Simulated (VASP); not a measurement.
# Ga4P3N (Cm) in VASP: single point with PBE

Aim: the single point of Ga4P3N with PBE.

Program: VASP 6.6.1. These are calculated values, not measurements. Logs are shortened: lines on timing, memory, paths and dates and some standing lists are left out, and cuts for length are marked.

## 1. The cell of the first run

Symmetry: Cm, No. 8, monoclinic system. Conventional cell: a = 12.343 Å, b = 3.735 Å, c = 6.465 Å, α = 90.00°, β = 100.38°, γ = 90.00°. N (site symmetry m) has 4 Ga at 1.99 to 2.16 Å within 2.6 Å. P (site symmetry m) has 4 Ga at 2.35 to 2.46 Å within 3.1 Å. P (site symmetry m) has 4 Ga at 2.31 to 2.39 Å within 3.1 Å. Within 3.1 Å of P (site symmetry m) lie 4 Ga at 2.32 to 2.37 Å. Within 2.9 Å of Ga (site symmetry m) lie 2 N at 2.16 Å and 2 P at 2.37 to 2.46 Å. Within 2.7 Å of Ga (site symmetry m) lie 1 N at 2.03 Å and 3 P at 2.38 to 2.39 Å. Within 2.6 Å of Ga (site symmetry m) lie 1 N at 1.99 Å and 3 P at 2.34 to 2.36 Å. Ga (site symmetry m) has 4 P at 2.31 to 2.35 Å within 3.1 Å.

## 2. Single point, PBE

File INCAR:

```
SYSTEM = Ga4P3N
PREC = Accurate
ENCUT = 520
EDIFF = 1E-6
ISMEAR = -1
SIGMA = 0.02
LREAL = .FALSE.
LASPH = .TRUE.
NELM = 100
ALGO = Normal
ISIF = 2
LWAVE = .FALSE.
LCHARG = .FALSE.
GGA = PE
NBANDS = 46
```

File KPOINTS:

```
regular mesh
0
G
  8 8 4
  0 0 0
```

File POSCAR:

```
Ga4P3N
1.0
    6.1715500777     -1.8675273151     -0.0209658859
    6.1715500777      1.8675273151     -0.0209658859
   -1.1436638251      0.0000000000      6.3627854583
N P Ga
1 3 4
Direct
   -0.0009352285     -0.0009352285      0.0019520733
    0.5014851611      0.5014851611      0.4995638497
    0.7465023063      0.7465023063      0.2361931385
    0.2533767650      0.2533767650      0.7662162843
    0.4480257176      0.4480257176      0.8479459326
    0.9432081645      0.9432081645      0.2779752918
    0.1629258543      0.1629258543      0.0573691561
    0.6954112596      0.6954112596      0.5627842738
```

Potentials or basis: VASP PAW PBE potentials, release 64 (N, P, Ga_d).

Command:

```sh
cat potpaw_PBE.64/N/POTCAR potpaw_PBE.64/P/POTCAR potpaw_PBE.64/Ga_d/POTCAR > POTCAR
mpirun -np 1 vasp_std > vasp.out
```

OUTCAR:

```text
SYSTEM = Ga4P3N
   PREC = Accurate
   ENCUT = 520
   EDIFF = 1E-6
   ISMEAR = -1
   LREAL = .FALSE.
   LASPH = .TRUE.
   NELM = 100
   ISIF = 2
   GGA = PE

 ion  position               nearest neighbor table
   1  0.999  0.999  0.002-   7 1.99   6 2.03   5 2.16   5 2.16
   2  0.501  0.501  0.500-   8 2.35   6 2.38   6 2.38   5 2.46
   3  0.747  0.747  0.236-   8 2.31   7 2.34   7 2.34   6 2.39
   4  0.253  0.253  0.766-   8 2.32   8 2.32   7 2.36   5 2.37
   5  0.448  0.448  0.848-   1 2.16   1 2.16   4 2.37   2 2.46
   6  0.943  0.943  0.278-   1 2.03   2 2.38   2 2.38   3 2.39
   7  0.163  0.163  0.057-   1 1.99   3 2.34   3 2.34   4 2.36
   8  0.695  0.695  0.563-   3 2.31   4 2.32   4 2.32   2 2.35

  LATTYP: Found a base centered monoclinic cell.
 ALAT       =    12.3431713801
 B/A-ratio  =     0.3026008888
 C/A-ratio  =     0.5237512159
 COS(beta)  =    -0.1802501976

  Lattice vectors:

 A1 = (   6.1715500777,  -1.8675273151,  -0.0209658859)
 A2 = (   6.1715500777,   1.8675273151,  -0.0209658859)
 A3 = (  -1.1436638251,   0.0000000000,   6.3627854583)

Analysis of symmetry for initial positions (statically):
=====================================================================
 Subroutine PRICEL returns:
 Original cell was already a primitive cell.

 Routine SETGRP: Setting up the symmetry group for a
 base centered monoclinic supercell.

 Subroutine GETGRP returns: Found  2 space group operations
 (whereof  2 operations were pure point group operations)
 out of a pool of  4 trial point group operations.

The static configuration has the point symmetry C_1h.

Analysis of symmetry for dynamics (positions and initial velocities):
=====================================================================
 Subroutine PRICEL returns:
 Original cell was already a primitive cell.

 Routine SETGRP: Setting up the symmetry group for a
 base centered monoclinic supercell.

 Subroutine GETGRP returns: Found  2 space group operations
 (whereof  2 operations were pure point group operations)
 out of a pool of  4 trial point group operations.

The dynamic configuration has the point symmetry C_1h.

 Subroutine INISYM returns: Found  2 space group operations
 (whereof  2 operations are pure point group operations),
 and found     1 'primitive' translations

----------------------------------------------------------------------------------------

                                     Primitive cell

  volume of cell :     146.5795

  direct lattice vectors                    reciprocal lattice vectors
     6.171550078 -1.867527315 -0.020965886     0.081066424 -0.267733701  0.014571093
     6.171550078  1.867527315 -0.020965886     0.081066424  0.267733701  0.014571093
    -1.143663825  0.000000000  6.362785458     0.000534241  0.000000000  0.157259898

  length of vectors
     6.447955351  6.447955351  6.464751019     0.280116791  0.280116791  0.157260805

  position of ions in fractional coordinates (direct lattice)
     0.999064772  0.999064772  0.001952073
     0.501485161  0.501485161  0.499563850
     0.746502306  0.746502306  0.236193138
     0.253376765  0.253376765  0.766216284
     0.448025718  0.448025718  0.847945933
     0.943208164  0.943208164  0.277975292
     0.162925854  0.162925854  0.057369156
     0.695411260  0.695411260  0.562784274

  ion indices of the primitive-cell ions
   primitive index   ion index
                 1           1
                 2           2
                 3           3
                 4           4
                 5           5
                 6           6
                 7           7
                 8           8

----------------------------------------------------------------------------------------

 KPOINTS: regular mesh

Automatic generation of k-mesh.
 Grid dimensions read from file:
 generate k-points for:    8    8    4

 Generating k-lattice:

  Cartesian coordinates                     Fractional coordinates (reciprocal lattice)
     0.010133303 -0.033466713  0.001821387     0.125000000  0.000000000 -0.000000000
     0.010133303  0.033466713  0.001821387     0.000000000  0.125000000 -0.000000000
     0.000133560  0.000000000  0.039314974     0.000000000  0.000000000  0.250000000

  Length of vectors
     0.035014599  0.035014599  0.039315201

  Shift w.r.t. Gamma in fractional coordinates (k-lattice)
     0.000000000  0.000000000  0.000000000

 Subroutine IBZKPT returns following result:
 ===========================================

 Found     78 irreducible k-points:

 Following reciprocal coordinates:
            Coordinates               Weight
  0.000000  0.000000  0.000000      1.000000
  0.125000 -0.000000 -0.000000      4.000000
  0.250000 -0.000000 -0.000000      4.000000
  0.375000  0.000000  0.000000      4.000000
  0.500000 -0.000000 -0.000000      2.000000
  0.125000  0.125000 -0.000000      2.000000
[... 16 lines left out ...]
  0.125000 -0.000000  0.250000      4.000000
  0.250000  0.000000  0.250000      4.000000
 [... further k-points ...]
   k-points           NKPTS =     78   k-points in BZ     NKDIM =     78   number of bands    NBANDS=     46
   number of dos      NEDOS =    301   number of ions     NIONS =      8
   total plane-waves  NPLWV = 110592
   dimension x,y,z NGX =    48 NGY =   48 NGZ =   48
   dimension x,y,z NGXF=    96 NGYF=   96 NGZF=   96
   ions per type =               1   3   4
   NGX,Y,Z   is equivalent  to a cutoff of  12.38, 12.38, 12.34 a.u.
   NGXF,Y,Z  is equivalent  to a cutoff of  24.75, 24.75, 24.69 a.u.
 SYSTEM =  Ga4P3N
   PREC   = accura    normal or accurate (medium, high low for compatibility)
   ISTART =      0    job   : 0-new  1-cont  2-samecut
   ICHARG =      2    charge: 1-file 2-atom 10-const
   ISPIN  =      1    spin polarized calculation?
   LNONCOLLINEAR =      F non collinear calculations
   LSORBIT =      F    spin-orbit coupling
   LASPH  =      T    aspherical Exc in radial PAW
   ENCUT  =  520.0 eV  38.22 Ry    6.18 a.u.  11.99 11.99 12.02*2*pi/ulx,y,z
   NELM   =    100;   NELMIN=  2; NELMDL= -5     # of ELM steps
   EDIFF  = 0.1E-05   stopping-criterion for ELM
   LREAL  =      F    real-space projection
   EDIFFG = 0.1E-04   stopping-criterion for IOM
   NSW    =      0    number of steps for IOM
   IBRION =     -1    ionic relax: 0-MD 1-quasi-New 2-CG
   NFREE  =      0    steps in history (QN), initial steepest desc. (CG)
   ISIF   =      2    stress and relaxation
   ISYM   =      2    0-nonsym 1-usesym 2-fastsym
   POTIM  = 0.5000    time-step for ionic-motion
   TEBEG  =    0.0;   TEEND  =   0.0 temperature during run
   PSTRESS=    0.0 pullay stress
   NELECT =      72.0000    total number of electrons
   NUPDOWN=      -1.0000    fix difference up-down
   EMIN   =  10.00;   EMAX   =-10.00  energy-range for DOS
   EFERMI =   0.00;   METHOD = LEGACY
   ISMEAR =    -1;   SIGMA  =   0.02  broadening in eV -4-tet -1-fermi 0-gaus
   EFERMI_NEDOS =   21; number of points for ismear=-14 and -15
   IALGO  =     38    algorithm
   IMIX   =      4    mixing-type and parameters
     AMIX     =   0.40;   BMIX     =  1.00
     AMIX_MAG =   1.60;   BMIX_MAG =  1.00
  volume/ion in A,a.u.               =      18.32       123.65
  Fermi-wavevector in a.u.,A,eV,Ry     =   1.291699  2.440957 22.701127  1.668486
  Thomas-Fermi vector in A             =   2.423453
   LORBIT       =      0    0 simple, 1 ext, 2 COOP (PROOUT), +10 PAW based schemes
   GGA     = PE    functional components
   LHFCALC =     F    Hartree Fock is set to
   AEXX    =    0.0000 exact exchange contribution
   IVDW    =     0    specifies the selected vdW correction
   LEPSILON=     F    determine dielectric tensor
   LRPA    =     F    only Hartree local field effects (RPA)
 non-spin polarized calculation
  energy-cutoff  :      520.00
  volume of cell :      146.58
 maximum number of plane-waves:      3984
   NGX = 23   NGY = 23   NGZ = 25

 number of electron      72.0000008 magnetization

 Free energy of the ion-electron system (eV)
  ---------------------------------------------------
  ext. energy  EPLUGINS =         0.00000000
  ---------------------------------------------------
  free energy    TOTEN  =       -38.49571971 eV

  energy without entropy =      -38.49546311  energy(sigma->0) =      -38.49559141

 E-fermi :   4.9229     XC(G=0): -10.0991

 val. band max:        4.8915412982   @ k =   0.1250   0.1250  -0.0000
 cond. band min:       4.9348713595   @ k =   0.0000   0.0000   0.0000
 fundamental gap:      0.0433300613
 Fermi energy:         4.9228994007

 k-point     1 :       0.0000    0.0000    0.0000
  band No.  band energies     occupation
      1     -10.7799      2.00000
      2     -10.0956      2.00000
      3     -10.0067      2.00000
      4      -9.9954      2.00000
      5      -9.9351      2.00000
      6      -9.9317      2.00000
[... 38 lines left out ...]
     45      10.1121      0.00000
     46      10.1188      0.00000

 k-point     2 :       0.1250   -0.0000   -0.0000
  band No.  band energies     occupation
      1     -10.7722      2.00000
      2     -10.0943      2.00000
      3     -10.0140      2.00000
      4      -9.9897      2.00000
      5      -9.9388      2.00000
      6      -9.9156      2.00000
[... 38 lines left out ...]
     45       9.9879      0.00000
     46      10.2581      0.00000

 k-point     3 :       0.2500   -0.0000   -0.0000
  band No.  band energies     occupation
      1     -10.7573      2.00000
      2     -10.0913      2.00000
      3     -10.0188      2.00000
      4      -9.9770      2.00000
      5      -9.9473      2.00000
      6      -9.8865      2.00000
[... 1018 lines left out ...]
     45      10.2445      0.00000
     46      10.5226      0.00000

 k-point    24 :       0.2500    0.0000    0.2500
  band No.  band energies     occupation
      1     -10.7565      2.00000
      2     -10.0915      2.00000
      3     -10.0180      2.00000
      4      -9.9762      2.00000
      5      -9.9476      2.00000
      6      -9.8913      2.00000
[... 38 lines left out ...]
     45      10.5479      0.00000
     46      10.8910      0.00000

 [... further k-points ...]

------------------------ aborting loop because EDIFF is reached ----------------------------------------

  FORCE on cell =-STRESS in cart. coord.  units (eV):
  Direction    XX          YY          ZZ          XY          YZ          ZX
  --------------------------------------------------------------------------------------
  -------------------------------------------------------------------------------------
  Total       -0.0092163     -0.0074468     -0.0155316      0.0000000      0.0000000     -0.0032380
  in kB       -0.1007376     -0.0813973     -0.1697676      0.0000000      0.0000000     -0.0353926
  external PRESSURE =      -0.1173008 kB  Pullay stress =       0.0000000 kB

 VOLUME and BASIS-vectors are now :
 -----------------------------------------------------------------------------
  energy-cutoff  :      520.00
  volume of cell :      146.58
      direct lattice vectors                 reciprocal lattice vectors
     6.171550078 -1.867527315 -0.020965886     0.081066424 -0.267733701  0.014571093
     6.171550078  1.867527315 -0.020965886     0.081066424  0.267733701  0.014571093
    -1.143663825  0.000000000  6.362785458     0.000534241  0.000000000  0.157259898

 POSITION                                       TOTAL-FORCE (eV/Angst)
 -----------------------------------------------------------------------------------
     12.32932      0.00000     -0.02947         0.003612      0.000000     -0.001818
      5.61855      0.00000      3.15759         0.003473      0.000000     -0.003150
      8.94403      0.00000      1.47154        -0.004825      0.000000      0.000102
      2.25116      0.00000      4.86465        -0.002469      0.000000     -0.002156
      4.56026      0.00000      5.37651        -0.013427      0.000000     -0.017495
     11.32420      0.00000      1.72915        -0.010115      0.000000      0.019492
      1.94540      0.00000      0.35820         0.021598      0.000000      0.004875
      7.93989      0.00000      3.55172         0.002153      0.000000      0.000149
 -----------------------------------------------------------------------------------
    total drift:                               -0.001071     -0.000000     -0.000584

  FREE ENERGIE OF THE ION-ELECTRON SYSTEM (eV)
  ---------------------------------------------------
  free  energy   TOTEN  =       -38.4957197127 eV

  energy  without entropy=      -38.4954631065  energy(sigma->0) =      -38.49559141
```

It took 22 min on 1 thread of Intel Xeon 8259CL, shared host; peak memory 0.6 GiB.

Results:

```yaml
Free_energy: -38.4957 eV
Pressure: 0.0 GPa
Largest_force: 0.022 eV/Å
Band_gap_on_the_k_mesh: 0.04 eV (least direct gap 0.12 eV)
```

Forces in eV/Å, atoms in the order of the input:
```
N    0.004  0.000 -0.002
P    0.003  0.000 -0.003
P   -0.005  0.000  0.000
P   -0.002  0.000 -0.002
Ga  -0.013  0.000 -0.017
Ga  -0.010  0.000  0.019
Ga   0.022  0.000  0.005
Ga   0.002  0.000  0.000
```

Caveat: semilocal functionals underestimate gaps, and a narrow one can read as zero.
